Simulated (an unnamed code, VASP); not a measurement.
**BP: VASP beside the unnamed code**

One calculation is typed for both programs; each brings its own data sets. How far apart do they land? The cell is taken from a series of runs on this material, whose earlier steps may have relaxed, scaled, displaced or heated it; both programs get it as it stands.

Main program and level: unnamed code; plane waves, with VASP 6.6.1 beside it; HSE06.

### 1. The starting structure

The cell holds 2 atoms: 1 B and 1 P. Its edges and angles: a = 3.214 Å, b = 3.214 Å, c = 23.200 Å, α = 90.0°, β = 90.0°, γ = 120.0°. Vacuum lies along c.

Structure file:

```xyz
2
Lattice="3.2142 0.0000 0.0000 -1.6071 2.7836 0.0000 0.0000 0.0000 23.2000" Properties=species:S:1:pos:R:3
B     0.0000    1.8557   11.6000
P     1.6071    0.9279   11.6000
```

### 2. VASP: single point, HSE06

With cell and atoms fixed, the geometry can't cause a difference; cores, projectors, grids and the points listed under the comparison can.

Lines of VASP's logs that name or quote its potential files are left out.

The run reads the wave functions of an earlier VASP run, which isn't shown here.

File INCAR:

```
SYSTEM = BP
PREC = Accurate
ENCUT = 420
EDIFF = 1E-06
NELM = 100
ISMEAR = 0
SIGMA = 0.01
LREAL = .FALSE.
ALGO = Normal
LHFCALC = .TRUE.
AEXX = 0.25
GGA = PE
HFSCREEN = 0.208
LASPH = .TRUE.
NBANDS = 10
PRECFOCK = Fast
LORBIT = 11
LWAVE = .FALSE.
LCHARG = .FALSE.
KPAR = 4
ISIF = 2
LDIPOL = .TRUE.
IDIPOL = 3
DIPOL = 0.5 0.5 0.5
LVHAR = .TRUE.
```

File POSCAR:

```
BP
1.0
    3.2141843468      0.0000000000      0.0000000000
   -1.6070921734      2.7835652968      0.0000000000
    0.0000000000      0.0000000000     23.2000000000
B P
1 1
Direct
    0.3333333333      0.6666666667      0.5000000158
    0.6666666667      0.3333333333      0.4999999842
```

File KPOINTS:

```
Automatic mesh
0
Gamma
6 6 1
0 0 0
```

The projector-augmented-wave data sets are B and P (PBE family, release 64).

Launch:

```console
> mpirun -np 4 vasp_std
```

Numbers of over 12 decimals in the logs are rounded to 6 here.

Log:

```text
[banner, memory and clock lines left out]
running    4 mpi-ranks, on    1 nodes
 distrk:  each k-point on    1 cores,    4 groups
 distr:  one band on    1 cores,    1 groups

 POSCAR found type information on POSCAR B P
 POSCAR found :  2 types and       2 ions
 LDA part: xc-table for (Slater+PW92), standard interpolation
 found WAVECAR, reading the header
 POSCAR, INCAR and KPOINTS ok, starting setup
 FFT: planning ... GRIDC
 FFT: planning ... GRID_SOFT
 FFT: planning ... GRID
 reading WAVECAR
 the WAVECAR file was read successfully
 initial charge from wavefunction
 entering main loop
       N       E                     dE             d eps       ncg     rms          rms(c)
DAV:   1    -0.139388820291E+02   -0.13939E+02   -0.26698E-01   164   0.335E+00    0.162E+00
DAV:   2    -0.139401990886E+02   -0.13171E-02   -0.70965E-03   174   0.524E-01    0.114E+00
DAV:   3    -0.139394424797E+02    0.75661E-03   -0.13881E-03   180   0.197E-01    0.685E-01
DAV:   4    -0.139392903325E+02    0.15215E-03   -0.41023E-04   200   0.100E-01    0.405E-01
DAV:   5    -0.139392350189E+02    0.55314E-04   -0.41803E-05   194   0.350E-02    0.232E-01
DAV:   6    -0.139392118446E+02    0.23174E-04   -0.12928E-05   202   0.197E-02    0.128E-01
DAV:   7    -0.139392069891E+02    0.48555E-05   -0.58684E-06   156   0.124E-02    0.690E-02
DAV:   8    -0.139392080531E+02   -0.10640E-05   -0.16300E-06   164   0.698E-03    0.371E-02
DAV:   9    -0.139392110455E+02   -0.29924E-05   -0.65315E-07   168   0.429E-03    0.202E-02
DAV:  10    -0.139392143576E+02   -0.33121E-05   -0.37243E-07   158   0.296E-03    0.112E-02
DAV:  11    -0.139392175079E+02   -0.31503E-05   -0.22445E-07   170   0.211E-03    0.605E-03
DAV:  12    -0.139392202426E+02   -0.27347E-05   -0.14498E-07   156   0.154E-03    0.336E-03
DAV:  13    -0.139392226448E+02   -0.24021E-05   -0.10716E-07   170   0.123E-03    0.192E-03
DAV:  14    -0.139392245227E+02   -0.18779E-05   -0.76485E-08   166   0.986E-04    0.123E-03
DAV:  15    -0.139392262149E+02   -0.16922E-05   -0.63144E-08   170   0.855E-04    0.913E-04
DAV:  16    -0.139392275265E+02   -0.13116E-05   -0.46846E-08   168   0.717E-04    0.771E-04
DAV:  17    -0.139392286200E+02   -0.10935E-05   -0.37541E-08   170   0.631E-04    0.690E-04
DAV:  18    -0.139392295111E+02   -0.89111E-06   -0.29349E-08   168   0.550E-04
   1 F= -.13939230E+02 E0= -.13939230E+02  d E =-.520400E-15
```

From OUTCAR (step 2):

```text
ion  position               nearest neighbor table
   1  0.333  0.667  0.500-   2 1.86   2 1.86   2 1.86
   2  0.667  0.333  0.500-   1 1.86   1 1.86   1 1.86

  LATTYP: Found a hexagonal cell.
 ALAT       =     3.2141843468
 C/A-ratio  =     7.2180054088

 Subroutine GETGRP returns: Found 12 space group operations
 (whereof 12 operations were pure point group operations)

The static configuration has the point symmetry D_3h.

 Found      7 irreducible k-points:

   k-points           NKPTS =      7   k-points in BZ     NKDIM =     36   number of bands    NBANDS=     10

   dimension x,y,z NGX =    24 NGY =   24 NGZ =  160
   dimension x,y,z NGXF=    48 NGYF=   48 NGZF=  320

   ENCUT  =  420.0 eV  30.87 Ry    5.56 a.u.   5.37  5.37 38.77*2*pi/ulx,y,z

   NELECT =       8.0000    total number of electrons

 k-points in reciprocal lattice and weights: Automatic mesh
   0.00000000  0.00000000  0.00000000       0.028
   0.16666667  0.00000000  0.00000000       0.167
   0.33333333  0.00000000  0.00000000       0.167
   0.50000000  0.00000000  0.00000000       0.083
   0.16666667  0.16666667  0.00000000       0.167
   0.33333333  0.16666667  0.00000000       0.333
   0.33333333  0.33333333  0.00000000       0.056

  exchange ACFDT corr.  =         0.00000000  see jH, gK, PRB 81, 115126

 dipolmoment           0.000000      0.000000     -0.000000 electrons x Angstroem

 average (electrostatic) potential at core
       1 -33.3835       2 -88.6349

 E-fermi :  -3.9950

 k-point     1 :       0.0000    0.0000    0.0000
  band No.  band energies     occupation
      1     -19.3851      2.00000
      2      -8.7830      2.00000
      3      -6.1105      2.00000
      4      -6.1105      2.00000
      5       0.2255      0.00000
      6       1.2980      0.00000
      7       1.4832      0.00000
      8       1.4832      0.00000
      9       1.5224      0.00000
    ...

 k-point     2 :       0.1667    0.0000    0.0000
  band No.  band energies     occupation
      1     -18.9204      2.00000
      2      -8.2576      2.00000
      3      -8.0591      2.00000
      4      -6.8339      2.00000
      5       0.6372      0.00000
      6       0.9187      0.00000
      7       1.8275      0.00000
      8       2.0645      0.00000
      9       2.7628      0.00000
    ...

 k-point     3 :       0.3333    0.0000    0.0000
  band No.  band energies     occupation
      1     -17.5962      2.00000
      2     -11.3811      2.00000
      3      -7.8665      2.00000
      4      -6.7476      2.00000
      5      -0.1302      0.00000
      6       0.2333      0.00000
      7       2.3400      0.00000
      8       3.4249      0.00000
      9       3.6784      0.00000
    ...

  Total       -0.5571023     -0.5571023     -0.0111221      0.0000000      0.0000000     -0.0000000
  in kB       -4.3001670     -4.3001670     -0.0858494      0.0000000      0.0000000     -0.0000000
  external PRESSURE =      -2.8953945 kB  Pullay stress =       0.0000000 kB

  energy-cutoff  :      420.00
  volume of cell :      207.57
      direct lattice vectors                 reciprocal lattice vectors
     3.214184347  0.000000000  0.000000000     0.311120923  0.179625749  0.000000000
    -1.607092173  2.783565297  0.000000000     0.000000000  0.359251497  0.000000000
     0.000000000  0.000000000 23.200000000     0.000000000  0.000000000  0.043103448

 POSITION                                       TOTAL-FORCE (eV/Angst)
 -----------------------------------------------------------------------------------
     -0.00000      1.85571     11.60000         0.000000     -0.000000      0.000000
      1.60709      0.92786     11.60000        -0.000000      0.000000      0.000000
 -----------------------------------------------------------------------------------
    total drift:                               -0.000000      0.000000      0.000029

  FREE ENERGIE OF THE ION-ELECTRON SYSTEM (eV)
  ---------------------------------------------------
  free  energy   TOTEN  =       -13.9392295111 eV

  energy  without entropy=      -13.9392295111  energy(sigma->0) =      -13.93922951

 vacuum level on the upper side and lower side of the slab         1.386         1.386

 total charge
# of ion       s       p       d       tot
------------------------------------------
    1        0.702   1.231   0.000   1.933
    2        0.986   1.644   0.000   2.630
--------------------------------------------------
tot          1.688   2.875   0.000   4.563

[... 3 further parts left out ...]
```

The k-mesh is coarse for exact exchange; levels may shift by about 0.1 eV on a finer one.

### 3. The unnamed code: single point, HSE06

The unnamed code runs on its default PAW (the set named soft_2) files.

The same cell, functional and mesh now go to the unnamed code, which takes its cutoff from its data sets.

File input.yaml:

```yaml
crystal:
  lattice:
    - [3.2141843468, 0.0, 0.0]
    - [-1.6070921734, 2.7835652968, 0.0]
    - [0.0, 0.0, 23.2]
  atoms:
    - { symbol: B, position: [0.3333333333, 0.6666666667, 0.5000000158] }
    - { symbol: P, position: [0.6666666667, 0.3333333333, 0.4999999842] }
  periodic: [true, true, false]
kpoints:
  mp_grid: { grid: [6, 6, 1] }
  band_path:
    path:
      - [0, 0, 0]
      - [0.5, 0, 0]
      - [0.3333333333333, 0.3333333333333, 0]
      - [0, 0, 0]
    npoints: 10
hamiltonian:
  xc: hse06
scf:
  occupations: { method: fixed }
  n_extra_bands: 4
output:
  eigenvalues: true
  write_density: true
  write_potential: true
  elf: true
  volumetric_format: npy
```

Launch:

```console
> dft run input.yaml --threads 12 --pin off --max-ram 22118MiB --backend cpu --events-out ev --progress --plain --runs-dir out
```

Log:

```text
scf.n_extra_bands = 4 over 4 filled bands (N_el = 8.0): the run solves 8 bands
Engine: dft, aarch64-unknown-linux-gnu
Pseudopotentials: kind: paw
Pseudopotential: B, paw, valence charge 3, recommended cutoff 420 eV (normal), B.paw
Pseudopotential: P, paw, valence charge 5, recommended cutoff 420 eV (normal), P.paw
Functional definition: HSE06
  parameter a = 0.25
  parameter omega = 0.11/bohr
  exchange = pbe_x - a*pbe_x_sr(omega) + a*exact_x_sr(omega)
  correlation = pbe_c
davidson cushion auto → on  (no smearing: the cushion is to keep the highest requested band from converging to the state above it; pin scf.eigensolver.cushion to override)
Crystal: 2 atoms, lattice volume = 207.568 Å³
Basis set: ecut = 420 eV, 4097 PW (Γ)
Bands: 8, of which v1, the nominal top of the filled ones, is band 4 counted from 1 (3 counted from 0)
Symmetry: 12 space group operations
Space group: P-6m2 (ITA 187), of the structure as read, at distance tolerance 5.9e-5 Å
k-points: 7 of 36 (time reversal used)
Non-local potential: B, projectors of the file, l = 0: 2, l = 1: 2, l = 2: 1
Non-local potential: P, projectors of the file, l = 0: 2, l = 1: 2, l = 2: 2
PAW form: soft (Blöchl's): semilocal exchange-correlation on the pseudo side does not see the compensation charge
PAW frozen core: B, regenerated for the run's functional, and the local potential with it (the file was generated under x = pbe(κ = 0.804, μ = 0.219515), c = pbe(β = 0.066725))
PAW frozen core: P, regenerated for the run's functional, and the local potential with it (the file was generated under x = pbe(κ = 0.804, μ = 0.219515), c = pbe(β = 0.066725))
PAW one-centre angular grid: B, 110 points (default); XC on 64 Gauss nodes
PAW one-centre angular grid: P, 110 points (default); XC on 64 Gauss nodes
Initial density: superposition of atomic densities (neutral atoms: chi_scale 0, normalization atom), corrected by the library's trained network
Initial wavefunctions: pseudopotential atomic-orbital guess
Functional: x = pbe(κ = 0.804, μ = 0.219515), c = pbe(β = 0.066725), warm-up for x = pbe(κ = 0.804, μ = 0.219515) + 0.25 (exact − pbe) at short range (hse, ω = 0.207870 Å⁻¹), c = pbe(β = 0.066725); HSE06 as pw.x's `hse` composes it (authors' and Libxc's form: `xc: wpbeh`)
SCF iter   1: F=—  HF=-911.665818 eV  |F-HF|=—  |Δ(HF+E_count)|=         —  Δρ=8.15e-4  dr2=1.60e-3  ethr=1.77e-3  ⟨swp⟩=15.9  Hψ=420  notcnv=0
preconditioner: auto → none  [insulator: Δε(μ)=0.855 eV  Ē_g=11.213 eV  n_scr=10 (ndim 8)  ℏωp=7.3 eV  f_vac=0.779]
SCF iter   2: F=—  HF=-911.667476 eV  |F-HF|=—  |Δ(HF+E_count)|=   1.66e-3  Δρ=3.44e-4  dr2=2.77e-4  ethr=2.00e-5  ⟨swp⟩=5.6  Hψ=237  notcnv=0  defer=5
SCF iter   3: F=-911.667847 eV  HF=-911.667731 eV  |F-HF|=1.16e-4  |Δ(HF+E_count)|=   2.55e-4  Δρ=1.59e-4  dr2=4.50e-5  ethr=3.46e-6  ⟨swp⟩=3.9  Hψ=169  notcnv=0  defer=11
SCF 1 stopped early in 3 iterations: F = -911.667847 eV  dr2 = 4.50e-5
  greatest PAW one-centre occupation: 0.775 electrons in one spin orbital (limit 2), on the P atom at site 1 (counted from 0), in its partial waves of l = 0
Initial density: handed on by an earlier stage of this run
Initial wavefunctions: those handed on with the density
Functional: x = pbe(κ = 0.804, μ = 0.219515) + 0.25 (exact − pbe) at short range (hse, ω = 0.207870 Å⁻¹), c = pbe(β = 0.066725); HSE06 as pw.x's `hse` composes it (authors' and Libxc's form: `xc: wpbeh`)
Exchange kernel: α = 0.2500, screened, ω = 0.2079 Å⁻¹, Wigner–Seitz truncation, v(0) = 1044.6329 eV·Å³, q-mesh 6×6×1, nearest image of the exchange supercell L = 19.29 Å, pair-density grid 15×15×100, without the augmentation charges, whose exchange is taken in its separable form by FFT convolution over the k-point mesh (sized by the pseudopotential files, 20×20×160 at the most)
Frozen-core exchange: fock
SCF iter   1: F=—  HF=-912.228443 eV  |F-HF|=—  |Δ(HF+E_count)|=         —  Δρ=1.82e-3  dr2=6.80e-3  ethr=5.62e-6  ⟨swp⟩=10.6  Hψ=384  notcnv=0
preconditioner: auto → none  [insulator: Δε(μ)=1.355 eV  Ē_g=12.623 eV  n_scr=10 (ndim 8)  ℏωp=7.3 eV  f_vac=0.783]
SCF iter   2: F=—  HF=-912.226170 eV  |F-HF|=—  |Δ(HF+E_count)|=   2.27e-3  Δρ=7.04e-4  dr2=9.06e-4  ethr=5.62e-6  ⟨swp⟩=4.1  Hψ=227  notcnv=0
SCF iter   3: F=—  HF=-912.228862 eV  |F-HF|=—  |Δ(HF+E_count)|=   2.69e-3  Δρ=5.11e-4  dr2=4.06e-4  ethr=5.62e-6  ⟨swp⟩=4.4  Hψ=207  notcnv=0
iter 4 solved again at ethr=2.00e-7 eV; its pass at ethr=4.82e-6 eV (dr2=1.60e-5 eV) is discarded
SCF iter   4: F=—  HF=-912.228748 eV  |F-HF|=—  |Δ(HF+E_count)|=   1.14e-4  Δρ=1.19e-4  dr2=4.13e-5  ethr=2.00e-7  ⟨swp⟩=4.1  Hψ=341  notcnv=0
SCF iter   5: F=—  HF=-912.228854 eV  |F-HF|=—  |Δ(HF+E_count)|=   1.06e-4  Δρ=8.49e-5  dr2=2.15e-5  ethr=1.96e-7  ⟨swp⟩=4.9  Hψ=211  notcnv=0  defer=11
SCF iter   6: F=-912.228848 eV  HF=-912.228848 eV  |F-HF|=1.98e-8  |Δ(HF+E_count)|=   6.03e-6  Δρ=1.78e-5  dr2=1.58e-6  ethr=1.96e-7  ⟨swp⟩=4.6  Hψ=200  notcnv=0  defer=9
SCF 2 stopped early in 6 iterations: F = -912.228848 eV  dr2 = 1.58e-6
  greatest PAW one-centre occupation: 0.771 electrons in one spin orbital (limit 2), on the P atom at site 1 (counted from 0), in its partial waves of l = 0
hybrid outer 1: dexx = +3.395e-3 eV, tail = 4.99e-6 eV
Exchange kernel: α = 0.2500, screened, ω = 0.2079 Å⁻¹, Wigner–Seitz truncation, v(0) = 1044.6329 eV·Å³, q-mesh 6×6×1, nearest image of the exchange supercell L = 19.29 Å, pair-density grid 15×15×100, without the augmentation charges, whose exchange is taken in its separable form by FFT convolution over the k-point mesh (sized by the pseudopotential files, 20×20×160 at the most)
Frozen-core exchange: fock
SCF iter   1: F=—  HF=-912.228841 eV  |F-HF|=—  |Δ(HF+E_count)|=         —  Δρ=1.43e-5  dr2=5.68e-7  ethr=3.12e-7  ⟨swp⟩=5.1  Hψ=182  notcnv=0
preconditioner: auto → none  [insulator: Δε(μ)=1.360 eV  Ē_g=12.673 eV  n_scr=10 (ndim 8)  ℏωp=7.3 eV  f_vac=0.784]
iter 2 solved again at ethr=2.03e-10 eV; its pass at ethr=5.42e-9 eV (dr2=1.62e-8 eV) is discarded
SCF iter   2: F=—  HF=-912.228841 eV  |F-HF|=—  |Δ(HF+E_count)|=   6.11e-8  Δρ=3.45e-6  dr2=1.09e-7  ethr=2.03e-10  ⟨swp⟩=4.4  Hψ=385  notcnv=0  defer=3
SCF iter   3: F=-912.228841 eV  HF=-912.228841 eV  |F-HF|=4.77e-8  |Δ(HF+E_count)|=   3.53e-7  Δρ=5.03e-6  dr2=7.67e-8  ethr=1.97e-10  ⟨swp⟩=5.9  Hψ=234  notcnv=0  defer=11
SCF 3 converged in 3 iterations: F = -912.228841 eV  dr2 = 7.67e-8
hybrid outer 2: dexx = +4.717e-7 eV, tail = 1.57e-7 eV, Δε = 2.11e-3 eV (about 4.17e-4 eV left of the loop's levels)
NSCF: frozen V_eff on 31 k-points
WARN: The output density's exchange-correlation potential varies sharply where the density is thin. Do not read a vacuum level from v_tot or v_xc, or from such a field of the output density. On a cell that repeats whose density bears no net charge and no dipole along the vacuum's axis use v_es (v_loc + v_h of the components); under efield.dipole_correction with no amplitude use v_es + v_field, which holds any externa [...]
hybrid SCF converged: 2 outer / 9 inner (+3 warm-up), last move |dexx| = 4.72e-7 eV, tail = 1.57e-7 eV
Stability not checked: this state was not tested for a lower state beside it, because the functional holds exact exchange (a hybrid, or Hartree-Fock), whose exchange loop this test does not read (fock_operator; see scf.lower_state_search)
Free energy (F): -912.228841 eV
Frozen-core exchange: fock
Harris-Foulkes:  -912.228842 eV  (|F-HF|=4.77e-8)
Internal energy: -912.228841 eV  (E = F + TS)
E sigma→0 (E₀):  -912.228841 eV
Fermi energy:    -5.439353 eV
--- Per-component energies (eV) ---
  E_band       = -98.082859
  E_kinetic    = 117.973098
  E_local      = -3427.591697  (includes V_loc(G=0)·N_el)
  E_nonlocal   = 45.294709
  E_hartree    = 1641.299205
  E_xc         = -75.843526
  E_vxc        = -79.367385  (∫ρ·V_xc dr)
  E_exx        = -13.301679  (= α·E_x^exact, valence–valence)
  E_paw        = -652.320429  (= ΣΔE_a)
  E_vpaw       = -10.386915  (= ΣTr[D̂ρ^β])
  E_aug_tail   = 0.000001  (compensation charges beyond the density's cutoff)
  E_ewald      = 1452.349686
  E_core_change = -0.088209  (= ΣΔE_core)
  E_smearing   = -0.000000  (= −TS)
  E_closure    = -0.000000  (closes the sum)
  Σ components = -912.228841   (vs F -912.228841, Δ=0.00e0)
--- Band table (eV; the first three rows and the last of 7) ---
  k-point 0: bands = ["-20.7870", "-10.1847", "-7.5210", "-7.5210", "-1.1932", "-0.1583", "0.0778", "0.0778"]
  k-point 1: bands = ["-20.3225", "-9.6586", "-9.4673", "-8.2445", "-0.7731", "-0.4935", "0.3717", "1.0561"]
  k-point 2: bands = ["-18.9985", "-12.7893", "-9.2785", "-8.1468", "-1.5310", "-1.1665", "0.9206", "1.9704"]
  k-point 6: bands = ["-16.9382", "-14.4859", "-12.5022", "-5.4394", "-4.0783", "1.6076", "2.8425", "3.8460"]
  the weakly bound empty levels are not read free of the cell's end (exact_exchange)
```

Run time: 27 s. Hardware: 12 threads of Arm Neoverse V2, shared host; peak memory 0.92 GiB.

### 4. Differences

Known differences besides the potentials themselves: exact exchange at q = 0 is treated differently, which shows on coarse meshes; VASP keeps PBE cores, the unnamed code makes them for the functional; fixed occupations in the unnamed code, narrow Gaussian smearing in VASP; the unnamed code cuts the interaction across the vacuum, VASP repeats the sheet with a dipole correction (LDIPOL); VASP takes a coarser grid for exact exchange (PRECFOCK = Fast). Total energies have different zeros and are not compared.

The two programs side by side:

```tsv
quantity	unnamed code	VASP	difference
gap on the k mesh (eV)	1.361	1.372	-0.011
```

A gap on the mesh is an upper bound, since the band edges may lie between its points. Where the cell holds vacuum, a pressure given here is an average over it and none of the material.

### 5. Outcome

```yaml
difference_in_gap_on_the_k_mesh_single_point_hse06: -0.011 eV
```

What this shows: The difference in gap on the k mesh is -0.011 eV (single point, HSE06), within the 0.08 eV picked in this series as the mark of a large difference. How closely two codes agree says nothing of how well the functional describes the real material.

[Lines on the potential files, build, host, timing and source positions are cut from VASP's logs without a mark.]

[Logs are printed without paths, hosts, clocks, repeated set-up lines and the standing remarks that a program may print on its own settings, such as how far it seeks lower states.]

[Hosts, paths, dates, database ids (printed as entryN), source tags and the programs' standing remarks are cut or masked in the printed files.]

[VASP runs that did not converge can be left out without a line of their own.]
